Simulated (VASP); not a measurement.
# Cs2P3 (P6/mmm) in VASP: single point with PBE

Aim: the single point of Cs2P3 with PBE.

Program: VASP 6.6.1. These are calculated values, not measurements. Logs are shortened: lines on timing, memory, paths and dates and some standing lists are left out, and cuts for length are marked.

### 1 The cell of the first run

The structure is hexagonal, space group P6/mmm (No. 191). The conventional cell has a = 6.319 Å, b = 6.319 Å, c = 6.667 Å, α = 90.00°, β = 90.00°, γ = 120.00°. Cs (site symmetry -6m2) has 3 Cs at 3.65 Å and 12 P at 3.83 to 4.94 Å within 5.0 Å. Within 2.9 Å of P (site symmetry 6mm) lie 2 P at 2.18 to 2.30 Å. P (site symmetry 6/mmm) has 2 P at 2.18 Å within 2.9 Å.

The cell was generated, and may not be a known phase.

### 2 Single point, PBE

File INCAR:

```
SYSTEM = Cs2P3
PREC = Accurate ; ENCUT = 520
EDIFF = 1E-7 ; ISMEAR = 0
SIGMA = 0.1 ; LREAL = .FALSE.
LASPH = .TRUE. ; NELM = 100
ALGO = Normal ; ISIF = 2
LWAVE = .FALSE. ; LCHARG = .FALSE.
GGA = PE ; NBANDS = 24
```

File KPOINTS:

```
Automatic mesh
0
G
  9 9 6
  0 0 0
```

File POSCAR:

```
Cs2P3
1.0
    6.3194402986      0.0000000000      0.0000000000
   -3.1597201493      5.4727958363      0.0000000000
    0.0000000000      0.0000000000      6.6666591835
Cs P
2 3
Direct
    0.3333333333      0.6666666667      0.5000000000
    0.6666666667      0.3333333333      0.5000000000
    0.0000000000      0.0000000000      0.6728241746
    0.0000000000      0.0000000000      0.3271758254
    0.0000000000      0.0000000000      0.0000000000
```

Potentials or basis: VASP PAW PBE potentials, release 64 (Cs_sv, P).

On the command line:

```console
> cat potpaw_PBE.64/Cs_sv/POTCAR potpaw_PBE.64/P/POTCAR > POTCAR
> mpirun -np 1 vasp_std > vasp.out
```

OUTCAR:

```text
SYSTEM = Cs2P3
   PREC = Accurate
   ENCUT = 520
   EDIFF = 1E-7
   ISMEAR = 0
   LREAL = .FALSE.
   LASPH = .TRUE.
   NELM = 100
   ISIF = 2
   GGA = PE

 ion  position               nearest neighbor table
   1  0.333  0.667  0.500-
   2  0.667  0.333  0.500-
   3  0.000  0.000  0.673-   5 2.18   4 2.30
   4  0.000  0.000  0.327-   5 2.18   3 2.30
   5  0.000  0.000  0.000-   3 2.18   4 2.18

  LATTYP: Found a hexagonal cell.
 ALAT       =     6.3194402986
 C/A-ratio  =     1.0549445629

  Lattice vectors:

 A1 = (   6.3194402986,   0.0000000000,   0.0000000000)
 A2 = (  -3.1597201493,   5.4727958363,   0.0000000000)
 A3 = (   0.0000000000,   0.0000000000,   6.6666591835)

Analysis of symmetry for initial positions (statically):
=====================================================================
 Subroutine PRICEL returns:
 Original cell was already a primitive cell.

 Routine SETGRP: Setting up the symmetry group for a
 hexagonal supercell.

 Subroutine GETGRP returns: Found 24 space group operations
 (whereof 24 operations were pure point group operations)
 out of a pool of 24 trial point group operations.

The static configuration has the point symmetry D_6h.

Analysis of symmetry for dynamics (positions and initial velocities):
=====================================================================
 Subroutine PRICEL returns:
 Original cell was already a primitive cell.

 Routine SETGRP: Setting up the symmetry group for a
 hexagonal supercell.

 Subroutine GETGRP returns: Found 24 space group operations
 (whereof 24 operations were pure point group operations)
 out of a pool of 24 trial point group operations.

The dynamic configuration has the point symmetry D_6h.

 Subroutine INISYM returns: Found 24 space group operations
 (whereof 24 operations are pure point group operations),
 and found     1 'primitive' translations

----------------------------------------------------------------------------------------

                                     Primitive cell

  volume of cell :     230.5665

  direct lattice vectors                    reciprocal lattice vectors
     6.319440299  0.000000000  0.000000000     0.158241862  0.091360982  0.000000000
    -3.159720149  5.472795836  0.000000000     0.000000000  0.182721963  0.000000000
     0.000000000  0.000000000  6.666659184     0.000000000  0.000000000  0.150000168
[... 90 lines left out ...]
   EDIFF  = 0.1E-06   stopping-criterion for ELM
   LREAL  =      F    real-space projection
   EDIFFG = 0.1E-05   stopping-criterion for IOM
   NSW    =      0    number of steps for IOM
   IBRION =     -1    ionic relax: 0-MD 1-quasi-New 2-CG
   NFREE  =      0    steps in history (QN), initial steepest desc. (CG)
   ISIF   =      2    stress and relaxation
   ISYM   =      2    0-nonsym 1-usesym 2-fastsym
   POTIM  = 0.5000    time-step for ionic-motion
   TEBEG  =    0.0;   TEEND  =   0.0 temperature during run
   PSTRESS=    0.0 pullay stress
   NELECT =      33.0000    total number of electrons
   NUPDOWN=      -1.0000    fix difference up-down
   EMIN   =  10.00;   EMAX   =-10.00  energy-range for DOS
   EFERMI =   0.00;   METHOD = LEGACY
   ISMEAR =     0;   SIGMA  =   0.10  broadening in eV -4-tet -1-fermi 0-gaus
   EFERMI_NEDOS =   21; number of points for ismear=-14 and -15
   IALGO  =     38    algorithm
   IMIX   =      4    mixing-type and parameters
     AMIX     =   0.40;   BMIX     =  1.00
     AMIX_MAG =   1.60;   BMIX_MAG =  1.00
  volume/ion in A,a.u.               =      46.11       311.19
  Fermi-wavevector in a.u.,A,eV,Ry     =   0.856342  1.618252  9.977455  0.733322
  Thomas-Fermi vector in A             =   1.973230
   LORBIT       =      0    0 simple, 1 ext, 2 COOP (PROOUT), +10 PAW based schemes
   GGA     = PE    functional components
   LHFCALC =     F    Hartree Fock is set to
   AEXX    =    0.0000 exact exchange contribution
   IVDW    =     0    specifies the selected vdW correction
   LEPSILON=     F    determine dielectric tensor
   LRPA    =     F    only Hartree local field effects (RPA)
 non-spin polarized calculation
 Gauss-broadening in eV      SIGMA  =   0.10
  energy-cutoff  :      520.00
  volume of cell :      230.57
 maximum number of plane-waves:      6240
 NGX is ok and might be reduce to    48
   NGX = 23   NGY = 23   NGZ = 25

 number of electron      33.0000003 magnetization

 Free energy of the ion-electron system (eV)
  ---------------------------------------------------
  ext. energy  EPLUGINS =         0.00000000
  ---------------------------------------------------
  free energy    TOTEN  =       -17.88189475 eV

  energy without entropy =      -17.88187817  energy(sigma->0) =      -17.88188646

 E-fermi :   1.8818     XC(G=0):  -6.7447

 val. band max:        1.6208006544   @ k =   0.3333   0.3333   0.0000
 cond. band min:       2.1415003335   @ k =   0.2222   0.1111   0.1667
 fundamental gap:      0.5206996791
 Fermi energy:         1.8817775737

 k-point     1 :       0.0000    0.0000    0.0000
  band No.  band energies     occupation
      1     -21.8005      2.00000
      2     -21.4508      2.00000
      3     -10.6813      2.00000
      4      -9.0960      2.00000
      5      -9.0960      2.00000
      6      -8.6982      2.00000
[... 637 lines left out ...]
     23       4.4428      0.00000
     24       4.9185      0.00000

 [... further k-points ...]

------------------------ aborting loop because EDIFF is reached ----------------------------------------

  FORCE on cell =-STRESS in cart. coord.  units (eV):
  Direction    XX          YY          ZZ          XY          YZ          ZX
  --------------------------------------------------------------------------------------
  -------------------------------------------------------------------------------------
  Total        0.0343728      0.0343728     -0.0959682     -0.0000000     -0.0000000      0.0000000
  in kB        0.2388520      0.2388520     -0.6668710     -0.0000000     -0.0000000      0.0000000
  external PRESSURE =      -0.0630556 kB  Pullay stress =       0.0000000 kB

 VOLUME and BASIS-vectors are now :
 -----------------------------------------------------------------------------
  energy-cutoff  :      520.00
  volume of cell :      230.57
      direct lattice vectors                 reciprocal lattice vectors
     6.319440299  0.000000000  0.000000000     0.158241862  0.091360982  0.000000000
    -3.159720149  5.472795836  0.000000000     0.000000000  0.182721963  0.000000000
     0.000000000  0.000000000  6.666659184     0.000000000  0.000000000  0.150000168

 POSITION                                       TOTAL-FORCE (eV/Angst)
 -----------------------------------------------------------------------------------
     -0.00000      3.64853      3.33333        -0.000000      0.000000      0.000000
      3.15972      1.82427      3.33333         0.000000     -0.000000      0.000000
      0.00000      0.00000      4.48549         0.000000     -0.000000      0.015367
      0.00000      0.00000      2.18117         0.000000      0.000000     -0.015367
      0.00000      0.00000      0.00000         0.000000     -0.000000      0.000000
 -----------------------------------------------------------------------------------
    total drift:                                0.000000      0.000000     -0.000000

  FREE ENERGIE OF THE ION-ELECTRON SYSTEM (eV)
  ---------------------------------------------------
  free  energy   TOTEN  =       -17.8818947545 eV

  energy  without entropy=      -17.8818781743  energy(sigma->0) =      -17.88188646
```

OSZICAR:

```text
N       E                     dE             d eps       ncg     rms          rms(c)
DAV:   1     0.203119640887E+03    0.20312E+03   -0.11883E+04  2304   0.106E+03
DAV:   2     0.251604080365E+01   -0.20060E+03   -0.19170E+03  3184   0.188E+02
DAV:   3    -0.187887417228E+02   -0.21305E+02   -0.21166E+02  2968   0.659E+01
DAV:   4    -0.191850105090E+02   -0.39627E+00   -0.39595E+00  2896   0.110E+01
DAV:   5    -0.191921893023E+02   -0.71788E-02   -0.71778E-02  3072   0.146E+00    0.706E+00
DAV:   6    -0.181703602198E+02    0.10218E+01   -0.13146E+00  2840   0.448E+00    0.413E+00
DAV:   7    -0.178623252748E+02    0.30803E+00   -0.10186E+00  3048   0.371E+00    0.160E+00
DAV:   8    -0.178638589633E+02   -0.15337E-02   -0.19163E-01  3120   0.168E+00    0.660E-01
DAV:   9    -0.178730932092E+02   -0.92342E-02   -0.22185E-02  2672   0.692E-01    0.228E-01
DAV:  10    -0.178794693721E+02   -0.63762E-02   -0.64210E-03  2712   0.398E-01    0.189E-01
DAV:  11    -0.178803527931E+02   -0.88342E-03   -0.54710E-04  2936   0.959E-02    0.974E-02
DAV:  12    -0.178817984255E+02   -0.14456E-02   -0.14842E-03  2544   0.165E-01    0.194E-02
DAV:  13    -0.178818734747E+02   -0.75049E-04   -0.94519E-05  3064   0.429E-02    0.183E-02
DAV:  14    -0.178818937720E+02   -0.20297E-04   -0.45152E-05  2640   0.350E-02    0.767E-03
DAV:  15    -0.178818946249E+02   -0.85293E-06   -0.56214E-06  3024   0.111E-02    0.178E-03
DAV:  16    -0.178818947726E+02   -0.14768E-06   -0.57399E-07  2872   0.378E-03    0.119E-03
DAV:  17    -0.178818947545E+02    0.18075E-07   -0.10806E-07  2352   0.170E-03
   1 F= -.17881895E+02 E0= -.17881886E+02  d E =-.165802E-04
```

stdout:

```text
POSCAR found type information on POSCAR CsP
 POSCAR found :  2 types and       5 ions
 scaLAPACK will be used
 LDA part: xc-table for (Slater+PW92), standard interpolation
 POSCAR, INCAR and KPOINTS ok, starting setup
 FFT: planning ... GRIDC
 FFT: planning ... GRID_SOFT
 FFT: planning ... GRID
 WAVECAR not read
 entering main loop
```

It took 2.5 min on 1 thread of Intel Xeon 6975P-C (Granite Rapids), shared host; peak memory 0.45 GiB.

Results:

```yaml
Free_energy: -17.8819 eV
Pressure: 0.0 GPa
Largest_force: 0.015 eV/Å
Band_gap_on_the_k_mesh: zero (an odd number of electrons rules out a gap without spin polarisation)
```

Forces in eV/Å, atoms in the order of the input:
```
Cs   0.000  0.000  0.000
Cs   0.000  0.000  0.000
P    0.000  0.000  0.015
P    0.000  0.000 -0.015
P    0.000  0.000  0.000
```

Stress tensor (GPa, compression positive):
```
 0.02  0.00  0.00
 0.00  0.02  0.00
 0.00  0.00 -0.07
```

Levels at points of the mesh, in eV from the Fermi level:
```tsv
k point	band 12	band 13	band 14	band 15	band 16	band 17	band 18	band 19	band 20	band 21
(0.00, 0.00, 0.00)	-3.32	-3.32	-0.82	-0.76	-0.76	-0.36	-0.36	-0.28	0.65	2.50
(0.00, 0.00, 0.50)	-5.44	-2.65	-2.65	-2.61	-2.61	1.55	1.75	1.75	1.94	2.13
```

Caveat: spin-orbit coupling is left out, which moves the levels of the heavy elements.

The gap in the log of VASP goes by the Fermi energy; the results here count the filled bands.